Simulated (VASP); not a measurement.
Output of a VASP run:

File OUTCAR:
```
 ion  position               nearest neighbor table
   1  0.000  0.500  0.500-   5 3.49   6 3.49   5 3.49   6 3.49   2 3.58   2 3.58   2 3.58   2 3.58
                             4 4.06   3 4.06   3 4.06   4 4.06
   2  0.500  0.000  0.500-   5 3.49   6 3.49   5 3.49   6 3.49   1 3.58   1 3.58   1 3.58   1 3.58
                             3 4.06   4 4.06   3 4.06   4 4.06
   3  0.322  0.322  0.000-   5 3.34   6 3.66   6 3.66   6 3.66   6 3.66   2 4.06   1 4.06   2 4.06
                             1 4.06   4 4.40   4 4.40   4 4.40   4 4.40
   4  0.678  0.678  0.000-   6 3.34   5 3.66   5 3.66   5 3.66   5 3.66   2 4.06   1 4.06   1 4.06
                             2 4.06   3 4.40   3 4.40   3 4.40   3 4.40
   5  0.135  0.135  0.000-   3 3.34   2 3.49   1 3.49   1 3.49   2 3.49   4 3.66   4 3.66   4 3.66
                             4 3.66
   6  0.865  0.865  0.000-   4 3.34   1 3.49   2 3.49   1 3.49   2 3.49   3 3.66   3 3.66   3 3.66
                             3 3.66
  LATTYP: Found a body centered tetragonal cell.
 ALAT       =     5.0592600000
 C/A-ratio  =     3.5283721335
 Subroutine PRICEL returns:
 Original cell was already a primitive cell.
 Subroutine GETGRP returns: Found 16 space group operations
The static configuration has the point symmetry D_4h.
The dynamic configuration has the point symmetry D_4h.
 Subroutine INISYM returns: Found 16 space group operations
 Subroutine IBZKPT returns following result:
 Found     13 irreducible k-points:

 Following reciprocal coordinates:
            Coordinates               Weight
  0.000000  0.000000  0.000000      1.000000
  0.250000  0.000000  0.000000      8.000000
  0.500000  0.000000  0.000000      4.000000
  0.250000  0.250000  0.000000      8.000000
  0.500000  0.250000 -0.000000     16.000000
 -0.250000  0.250000  0.000000      4.000000
  0.500000  0.500000  0.000000      2.000000
  0.250000  0.250000  0.250000      2.000000
 -0.250000  0.250000  0.250000      4.000000
  0.500000  0.500000  0.250000      4.000000
 -0.250000  0.500000  0.250000      8.000000
 -0.250000 -0.250000  0.250000      2.000000
  0.500000  0.500000  0.500000      1.000000
   k-points           NKPTS =     13   k-points in BZ     NKDIM =     13   number of bands    NBANDS=     30
   number of dos      NEDOS =    301   number of ions     NIONS =      6
   total plane-waves  NPLWV = 157464
   dimension x,y,z NGX =    54 NGY =   54 NGZ =   54
   dimension x,y,z NGXF=   108 NGYF=  108 NGZF=  108
   ions per type =               4   2
   PREC   = accura    normal or accurate (medium, high low for compatibility)
   ISTART =      0    job   : 0-new  1-cont  2-samecut
   ICHARG =      2    charge: 1-file 2-atom 10-const
   ISPIN  =      1    spin polarized calculation?
   LNONCOLLINEAR =      F non collinear calculations
   LSORBIT =      F    spin-orbit coupling
   INIWAV =      1    electr: 0-lowe 1-rand  2-diag
   ENCUT  =  300.0 eV  22.05 Ry    4.70 a.u.  13.58 13.58 13.58*2*pi/ulx,y,z
   NELM   =    100;   NELMIN=  2; NELMDL= -5     # of ELM steps
   EDIFF  = 0.1E-05   stopping-criterion for ELM
   LREAL  =      F    real-space projection
   NLSPLINE    = F    spline interpolate recip. space projectors
   LMAXMIX     =    4 max onsite mixed and CHGCAR
   VOSKOWN=      0    Vosko Wilk Nusair interpolation
   EDIFFG = 0.1E-04   stopping-criterion for IOM
   NSW    =      0    number of steps for IOM
   NBLOCK =      1;   KBLOCK =      1    inner block; outer block
   IBRION =     -1    ionic relax: 0-MD 1-quasi-New 2-CG
   NFREE  =      0    steps in history (QN), initial steepest desc. (CG)
   ISIF   =      2    stress and relaxation
   ISYM   =      2    0-nonsym 1-usesym 2-fastsym
   TEIN   =    0.0    initial temperature
   TEBEG  =    0.0;   TEEND  =   0.0 temperature during run
   SMASS  =  -3.00    Nose mass-parameter (am)
   PSTRESS=    0.0 pullay stress
   NELECT =      50.0000    total number of electrons
   EFERMI =   0.00;   METHOD = LEGACY
   ISMEAR =    -1;   SIGMA  =   0.10  broadening in eV -4-tet -1-fermi 0-gaus
   IALGO  =     38    algorithm
   LDIAG  =      T    sub-space diagonalisation (order eigenvalues)
   IMIX   =      4    mixing-type and parameters
     AMIX     =   0.40;   BMIX     =  1.00
     AMIX_MAG =   1.60;   BMIX_MAG =  1.00
     AMIN     =   0.10
...
```

**OSZICAR**
```
       N       E                     dE             d eps       ncg     rms          rms(c)
DAV:   1     0.266352875230E+03    0.26635E+03   -0.17266E+04   812   0.951E+02
DAV:   2     0.515585239478E+01   -0.26120E+03   -0.25455E+03   880   0.268E+02
DAV:   3    -0.207328304359E+02   -0.25889E+02   -0.25687E+02  1192   0.629E+01
DAV:   4    -0.223124665268E+02   -0.15796E+01   -0.15752E+01  1156   0.159E+01
DAV:   5    -0.223711802157E+02   -0.58714E-01   -0.58704E-01  1170   0.281E+00    0.321E+01
DAV:   6    -0.218241893292E+02    0.54699E+00   -0.11590E+00   908   0.334E+00    0.190E+01
DAV:   7    -0.217512357321E+02    0.72954E-01   -0.11815E+00  1062   0.413E+00    0.245E+00
DAV:   8    -0.217401648235E+02    0.11071E-01   -0.33208E-01  1000   0.173E+00    0.799E-01
DAV:   9    -0.217389964177E+02    0.11684E-02   -0.39452E-02   924   0.671E-01    0.366E-01
DAV:  10    -0.217392870915E+02   -0.29067E-03   -0.43402E-03  1098   0.221E-01    0.123E-01
DAV:  11    -0.217393558355E+02   -0.68744E-04   -0.30681E-04  1128   0.910E-02    0.448E-02
DAV:  12    -0.217393541656E+02    0.16699E-05   -0.31993E-05  1060   0.242E-02    0.146E-02
DAV:  13    -0.217393560611E+02   -0.18956E-05   -0.63790E-06   970   0.122E-02    0.712E-03
DAV:  14    -0.217393561176E+02   -0.56437E-07   -0.55916E-07   570   0.396E-03
   1 F= -.21739356E+02 E0= -.21705749E+02  d E =-.672140E-01
```

File OUTCAR:
```
------------------------ aborting loop because EDIFF is reached ----------------------------------------
  FORCE on cell =-STRESS in cart. coord.  units (eV):
  Direction    XX          YY          ZZ          XY          YZ          ZX
  --------------------------------------------------------------------------------------
  Total       -1.8641142     -1.8641142     -2.1801559      0.0000000     -0.0000000      0.0000000
  in kB      -13.0730735    -13.0730735    -15.2894809      0.0000000     -0.0000000      0.0000000
  external PRESSURE =     -13.8118760 kB  Pullay stress =       0.0000000 kB
  volume of cell :      228.46
      direct lattice vectors                 reciprocal lattice vectors
    -2.529630000  2.529630000  8.925476000     0.000000000  0.197657365  0.056019421
     2.529630000 -2.529630000  8.925476000     0.197657365  0.000000000  0.056019421
     2.529630000  2.529630000 -8.925476000     0.197657365  0.197657365  0.000000000
 POSITION                                       TOTAL-FORCE (eV/Angst)
 -----------------------------------------------------------------------------------
      2.52963      0.00000      0.00000         0.000000      0.000000      0.000000
      0.00000      2.52963      0.00000         0.000000      0.000000      0.000000
      0.00000      0.00000      5.74640        -0.000000     -0.000000     -0.021500
      0.00000      0.00000     12.10455         0.000000      0.000000      0.021500
      0.00000      0.00000      2.40399        -0.000000     -0.000000     -0.068501
      0.00000      0.00000     15.44696         0.000000      0.000000      0.068501
 -----------------------------------------------------------------------------------
    total drift:                               -0.000000     -0.000000      0.000000
  FREE ENERGIE OF THE ION-ELECTRON SYSTEM (eV)
  ---------------------------------------------------
  free  energy   TOTEN  =       -21.7393561176 eV

  energy  without entropy=      -21.6721421317  energy(sigma->0) =      -21.70574912
```
(Selected blocks of OUTCAR.)

POSCAR:
```
Sr2Sb
1
   -2.5296300000     2.5296300000     8.9254760000
    2.5296300000    -2.5296300000     8.9254760000
    2.5296300000     2.5296300000    -8.9254760000
Sr Sb
4 2
Direct
  0.0000000000   0.5000000000   0.5000000000
  0.5000000000   0.0000000000   0.5000000000
  0.3219100000   0.3219100000   0.0000000000
  0.6780900000   0.6780900000   0.0000000000
  0.1346700000   0.1346700000   0.0000000000
  0.8653300000   0.8653300000   0.0000000000
```

Question: Write an INCAR and KPOINTS that could have produced this output.

Answer: Several could match; the one computed here: the input of the run itself, PBEsol GGA, plane waves, VASP's PBE PAW potentials (set 64).

### INCAR
```
ALGO = Normal
EDIFF = 1E-6
ENCUT = 300
GGA = PS
ISIF = 2
ISMEAR = -1
LASPH = .True.
LCHARG = .False.
LMAXMIX = 4
LREAL = .False.
LWAVE = .False.
NELM = 100
PREC = Accurate
SIGMA = 0.1
SYSTEM = Sr2Sb
```

### KPOINTS
```
Automatic mesh
0
Gamma
4 4 4
0 0 0
```

POTCAR, in this order: Sr_sv Sb (PBE.64 set). Program: vasp_std.

At this cut-off the stress carries a Pulay error, which pulls relaxed volumes low.

The structure comes from a computed database's Sr2Sb entry; how it stands against other phases isn't given here. The cell was not relaxed at this level. The k-mesh is coarse (spacing up to 0.44 per Å, 2π included), so the numbers may not be converged in it.
